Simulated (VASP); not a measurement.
```xyz
1
Lattice="0.0000 2.7948 2.7948 2.7948 0.0000 2.7948 2.7948 2.7948 0.0000" Properties=species:S:1:pos:R:3 pbc="T T T"
Yb     0.0000     0.0000     0.0000
```

The base run (VASP): PBE GGA, plane waves, VASP's PBE PAW potentials (set 64). Numerical set-up: 400 eV cut-off, 10×10×10 Γ-centred mesh, first-order Methfessel-Paxton smearing of 0.10 eV, potentials Yb_2.

The 4f electrons are frozen in the core of the lanthanide potential, so the filled 4f levels are missing from the bands.

One setting is varied; ΔE counts from the base run. The base run took about 6 core-seconds. The timings are rough (shared machines, no repeats); factors under 2 mean little.

Pressures at a finite cut-off, here 400 eV, hold a Pulay part, which this task's highest cut-off puts under 0.2 GPa.

```tsv
setting	cost over the base run	electronic steps	ΔE (meV/atom)	pressure (GPa)
base run	reference	11	0.0	-1.12
ISYM = 1	within a factor of 2	11	0.0	-1.12
SYMPREC = 1E-3	within a factor of 2	11	0.0	-1.12
ISYM = 0	about 8 times	11	0.0	-1.12
ISYM = -1	about 20 times	11	0.0	-1.12
```

Left out are runs that failed, have no time on record or changed the cell.

The compound is Yb in the fcc structure. The cell was not relaxed at this level.
